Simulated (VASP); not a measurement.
All values below come from PBE GGA, VASP's PBE PAW potentials (set 64) (plane waves; VASP).

Gaps are without spin-orbit coupling. Cells are relaxed without a dispersion correction, which leaves the layers of any layered crystal too far apart and so affects its volume and gap.

| Property | Value |
|---|---|
| volume per atom | 22.34 Å³/atom |
| band gap (over mesh and band path) | 1.18 eV |
| smallest direct gap (over mesh and band path) | 1.41 eV |

Which relaxed crystal gives these values?
A. PbO, P4/nmm (129)
B. MoSe2, P6_3/mmc (194)
C. PtS2, P-3m1 (164)
D. CdF2, Fm-3m (225)

B, MoSe2, P6_3/mmc (194)
